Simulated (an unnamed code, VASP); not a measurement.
# Cross-check of CrI2 (CdI2 prototype) between VASP and the unnamed code, part 2 of 2

Aim: how closely do two programs agree when they are given the same cell, functional and k mesh? The cell is invented: As first built, before any earlier steps moved the atoms or strained the cell (in the runner's words): CdI2 prototype, lattice guessed from radii. It may not be a known or stable phase. The cell is taken from a series of runs on this material, whose earlier steps may have relaxed, scaled, displaced or heated it; both programs get it as it stands.

VASP 6.6.1 and the unnamed code.

So far: Starting point; the unnamed code: single point, HSE06.

### Step 3. VASP: single point, HSE06

Level of this step: HSE06, spin-polarised from an antiferromagnetic start; plane waves and PAW (Cr_pv, I); invented cell (VASP).

The same cell, functional, mesh and smearing now go to VASP, with its own data sets.

Lines of VASP's logs that name or quote its potential files are left out.

The run reads the wave functions of an earlier VASP run, which isn't shown here.

INCAR

```
SYSTEM = CrI2
PREC = Accurate
ENCUT = 400
EDIFF = 1E-06
NELM = 100
ISMEAR = -1
SIGMA = 0.05
LREAL = .FALSE.
ALGO = Normal
LHFCALC = .TRUE.
AEXX = 0.25
GGA = PE
HFSCREEN = 0.208
LASPH = .TRUE.
NBANDS = 35
ISPIN = 2
MAGMOM = 3.69 -3.69 0.02 -0.02 0.02 -0.02
LMAXMIX = 4
PRECFOCK = Fast
LORBIT = 11
LWAVE = .FALSE.
LCHARG = .FALSE.
KPAR = 4
NCORE = 4
ISIF = 2
```

POSCAR

```
CrI2
1.0
    2.1092550830     -3.6532785910      0.0000000000
    5.9925868330      3.4598769090      0.1018667660
   -3.9668807510      0.1452222530      6.5813448100
Cr I
2 4
Direct
    0.0000000000      0.0000000000      0.0000000000
    0.5000000000      0.5000000000      0.0000000000
    0.6236477180      0.2984603260      0.2472954350
    0.1236477180      0.7984603260      0.2472954350
    0.3763522820      0.7015396740      0.7527045650
    0.8763522830      0.2015396740      0.7527045650
```

KPOINTS

```
Automatic mesh
0
Gamma
4 3 4
0 0 0
```

The projector-augmented-wave data sets are Cr_pv and I (PBE family, release 64).

Run with:

```
$ mpirun -np 16 vasp_std
```

Numbers of over 12 decimals in the logs are rounded to 6 here.

The log of the run:

```text
[banner, memory and clock lines left out]
running   16 mpi-ranks, on    1 nodes
 distrk:  each k-point on    4 cores,    4 groups
 distr:  one band on    4 cores,    1 groups

 POSCAR found type information on POSCAR CrI
 POSCAR found :  2 types and       6 ions
 LDA part: xc-table for (Slater+PW92), standard interpolation
 found WAVECAR, reading the header
 POSCAR, INCAR and KPOINTS ok, starting setup
 FFT: planning ... GRIDC
 FFT: planning ... GRID_SOFT
 FFT: planning ... GRID
 reading WAVECAR
 the WAVECAR file was read successfully
 initial charge from wavefunction
 entering main loop
       N       E                     dE             d eps       ncg     rms          rms(c)
DAV:   1    -0.378632291448E+02   -0.37863E+02   -0.32537E+00  3016   0.120E+01    0.725E+00
DAV:   2    -0.381063679760E+02   -0.24314E+00   -0.54443E-01  2660   0.592E+00    0.512E+00
DAV:   3    -0.381011280582E+02    0.52399E-02   -0.90747E-02  2798   0.182E+00    0.347E+00
DAV:   4    -0.380935095435E+02    0.76185E-02   -0.12348E-02  2796   0.822E-01    0.224E+00
DAV:   5    -0.380915888983E+02    0.19206E-02   -0.34686E-03  2909   0.562E-01    0.133E+00
DAV:   6    -0.380909127775E+02    0.67612E-03   -0.83556E-04  3055   0.188E-01    0.740E-01
DAV:   7    -0.380907937442E+02    0.11903E-03   -0.22388E-04  3497   0.107E-01    0.420E-01
DAV:   8    -0.380907559969E+02    0.37747E-04   -0.58926E-05  3254   0.543E-02    0.240E-01
DAV:   9    -0.380907533388E+02    0.26580E-05   -0.24202E-05  3199   0.405E-02    0.139E-01
DAV:  10    -0.380907523813E+02    0.95749E-06   -0.71282E-06  2838   0.174E-02
   1 F= -.38090752E+02 E0= -.38090752E+02  d E =-.734883E-08  mag=    -0.0000
```

From OUTCAR (step 3):

```text
ion  position               nearest neighbor table
   1  0.000  0.000  0.000-   4 2.75   6 2.75   5 2.95   3 2.95   3 2.95   5 2.95
   2  0.500  0.500  0.000-   3 2.75   5 2.75   6 2.95   4 2.95   4 2.95   6 2.95
   3  0.624  0.298  0.247-   2 2.75   1 2.95   1 2.95
   4  0.124  0.798  0.247-   1 2.75   2 2.95   2 2.95
   5  0.376  0.702  0.753-   2 2.75   1 2.95   1 2.95
   6  0.876  0.202  0.753-   1 2.75   2 2.95   2 2.95

  LATTYP: Found a base centered monoclinic cell.
 ALAT       =    14.7814047418
 B/A-ratio  =     0.2853896285
 C/A-ratio  =     0.4681842338
 COS(beta)  =    -0.4418462050

 Subroutine GETGRP returns: Found  4 space group operations
 (whereof  4 operations were pure point group operations)

The static configuration has the point symmetry C_2h.

 Found     17 irreducible k-points:

   k-points           NKPTS =     17   k-points in BZ     NKDIM =     48   number of bands    NBANDS=     35

   dimension x,y,z NGX =    28 NGY =   48 NGZ =   50
   dimension x,y,z NGXF=    56 NGYF=   96 NGZF=  100

   ENCUT  =  400.0 eV  29.40 Ry    5.42 a.u.   6.88 11.29 12.53*2*pi/ulx,y,z

   NELECT =      52.0000    total number of electrons

 k-points in reciprocal lattice and weights: Automatic mesh
   0.00000000  0.00000000  0.00000000       0.021
   0.25000000 -0.00000000 -0.00000000       0.083
   0.50000000 -0.00000000 -0.00000000       0.042
   0.00000000  0.33333333  0.00000000       0.042
   0.25000000  0.33333333 -0.00000000       0.083
   0.50000000  0.33333333 -0.00000000       0.083
  -0.25000000  0.33333333  0.00000000       0.083
   0.00000000 -0.00000000  0.25000000       0.042
   0.25000000 -0.00000000  0.25000000       0.083
[...]
0.00000000 -0.00000000  0.50000000       0.021
   0.00000000  0.33333333  0.50000000       0.042

  exchange ACFDT corr.  =         0.00000000  see jH, gK, PRB 81, 115126

 average (electrostatic) potential at core
       1 -65.1228       2 -65.1228       3 -87.8777       4 -87.8777       5 -87.8777
       6 -87.8777

 E-fermi :   4.6573

 spin component 1
 k-point     1 :       0.0000    0.0000    0.0000
  band No.  band energies     occupation
    ...
     22       2.1037      1.00000
     23       2.6358      1.00000
     24       2.7187      1.00000
     25       2.8803      1.00000
     26       3.5021      1.00000
     27       6.0101      0.00000
     28       7.5536      0.00000
     29       7.7032      0.00000
     30       8.3165      0.00000
     31       8.3313      0.00000
    ...

 k-point     2 :       0.2500   -0.0000   -0.0000
  band No.  band energies     occupation
    ...
     22       1.8125      1.00000
     23       2.1067      1.00000
     24       2.1160      1.00000
     25       2.4450      1.00000
     26       3.5606      1.00000
     27       5.9107      0.00000
     28       7.9456      0.00000
     29       8.1323      0.00000
     30       8.2598      0.00000
     31       8.3950      0.00000
    ...

 k-point     3 :       0.5000   -0.0000   -0.0000
  band No.  band energies     occupation
    ...
     22       1.6068      1.00000
     23       1.8414      1.00000
     24       1.9324      1.00000
     25       2.0740      1.00000
     26       3.5045      1.00000
     27       5.5731      0.00000
     28       7.7289      0.00000
     29       7.9854      0.00000
     30       8.1507      0.00000
     31       9.0449      0.00000
    ...

 k-point     4 :       0.0000    0.3333    0.0000
  band No.  band energies     occupation
    ...
     22       1.9828      1.00000
     23       2.0194      1.00000
     24       2.3203      1.00000
     25       2.4085      1.00000
     26       3.7552      1.00000
     27       5.8556      0.00000
     28       7.4527      0.00000
     29       8.1161      0.00000
     30       8.3276      0.00000
     31       8.3535      0.00000
    ...

 k-point     5 :       0.2500    0.3333   -0.0000
  band No.  band energies     occupation
    ...
     22       1.8504      1.00000
     23       1.9595      1.00000
     24       2.1842      1.00000
     25       2.5411      1.00000
     26       3.0694      1.00000
     27       5.8850      0.00000
     28       7.7999      0.00000
     29       8.0759      0.00000
     30       8.1773      0.00000
     31       8.4737      0.00000
    ...

 k-point     6 :       0.5000    0.3333   -0.0000
  band No.  band energies     occupation
    ...
     22       1.6744      1.00000
     23       1.7180      1.00000
     24       2.0644      1.00000
     25       2.1158      1.00000
     26       3.4693      1.00000
     27       5.8478      0.00000
     28       7.4985      0.00000
     29       7.8541      0.00000
     30       7.9683      0.00000
     31       8.5257      0.00000
    ...

  Total        0.3401803      0.6257274      0.8025315     -0.2472989      0.1710185      0.2953902
  in kB        2.8158612      5.1794926      6.6429982     -2.0470302      1.4156154      2.4451084
  external PRESSURE =       4.8794506 kB  Pullay stress =       0.0000000 kB

  energy-cutoff  :      400.00
  volume of cell :      193.56
      direct lattice vectors                 reciprocal lattice vectors
     2.109255083 -3.653278591  0.000000000     0.117566758 -0.205848445  0.075405118
     5.992586833  3.459876909  0.101866766     0.124219256  0.071719167  0.073290151
    -3.966880751  0.145222253  6.581344810    -0.001922679 -0.001110077  0.150810237

 POSITION                                       TOTAL-FORCE (eV/Angst)
 -----------------------------------------------------------------------------------
      0.00000      0.00000      0.00000        -0.000000     -0.000000      0.000000
      4.05092     -0.09670      0.05093        -0.000000     -0.000000      0.000000
      2.12299     -1.20981      1.65794         0.036091      0.020837     -0.186726
      4.06466      2.34677      1.70887         0.036091      0.020837     -0.186726
      2.01197      1.16163      5.02527        -0.036091     -0.020837      0.186726
      0.07031     -2.39495      4.97434        -0.036091     -0.020837      0.186726
 -----------------------------------------------------------------------------------
    total drift:                               -0.000005      0.000009      0.000000

  FREE ENERGIE OF THE ION-ELECTRON SYSTEM (eV)
  ---------------------------------------------------
  free  energy   TOTEN  =       -38.0907523813 eV

  energy  without entropy=      -38.0907523740  energy(sigma->0) =      -38.09075238

 total charge
# of ion       s       p       d       tot
------------------------------------------
    1        0.197   6.146   4.071  10.414
    2        0.197   6.146   4.071  10.414
    3        1.506   2.886   0.020   4.412
    4        1.506   2.886   0.020   4.412
    5        1.506   2.886   0.020   4.412
    6        1.506   2.886   0.020   4.412
--------------------------------------------------
tot          6.419  23.835   8.222  38.476

 magnetization (x)
# of ion       s       p       d       tot
------------------------------------------
    1        0.030   0.024   3.681   3.735
    2       -0.030  -0.024  -3.681  -3.735
    3        0.003   0.021   0.001   0.025
    4       -0.003  -0.021  -0.001  -0.025
    5        0.003   0.021   0.001   0.025
    6       -0.003  -0.021  -0.001  -0.025
--------------------------------------------------
tot          0.000   0.000   0.000   0.000

[... 1 further part left out ...]
```

The magnetic state follows from one typed start and may not be the lowest. The gap is read on the k-mesh alone, so it is an upper bound where the band edges lie off the mesh. The k-mesh is coarse for exact exchange; levels may shift by about 0.1 eV on a finer one.

### Step 4. Comparison

Known differences besides the potentials themselves: exact exchange at q = 0 is treated differently, which shows on coarse meshes; VASP keeps PBE cores, the unnamed code makes them for the functional; the data sets hold 96 valence electrons in the unnamed code (on its default PAW (the set named soft_2) files) and 52 in VASP; the cutoff is 420 eV in the unnamed code and 400 eV in VASP; VASP takes a coarser grid for exact exchange (PRECFOCK = Fast); site moments are counted in spheres of each program's own size. Total energies have different zeros and are not compared.

Both answers:

```csv
quantity,unnamed code,VASP,difference
gap on the k mesh (eV),1.814,1.767,+0.047
moment on Cr1 (μB),3.69,3.73,-0.05
moment on Cr2 (μB),-3.69,-3.73,+0.05
```

A gap on the mesh is an upper bound, since the band edges may lie between its points.

### Step 5. Outcome

| Item | Value |
| --- | --- |
| difference in gap on the k mesh (single point, HSE06) | 0.047 eV |

What this shows: The difference in gap on the k mesh is 0.047 eV (single point, HSE06), within the 0.08 eV picked in this series as the mark of a large difference. The data sets hold unlike numbers of valence electrons (96 in the unnamed code and 52 in VASP), so part of the differences may come from the potentials. How closely two codes agree says nothing of how well the functional describes the real material.

[Lines on the potential files, build, host, timing and source positions are cut from VASP's logs without a mark.]

[Logs are printed without paths, hosts, clocks, repeated set-up lines and the standing remarks that a program may print on its own settings, such as how far it seeks lower states.]

[Hosts, paths, dates, database ids (printed as entryN), source tags and the programs' standing remarks are cut or masked in the printed files.]

[VASP runs that did not converge can be left out without a line of their own.]
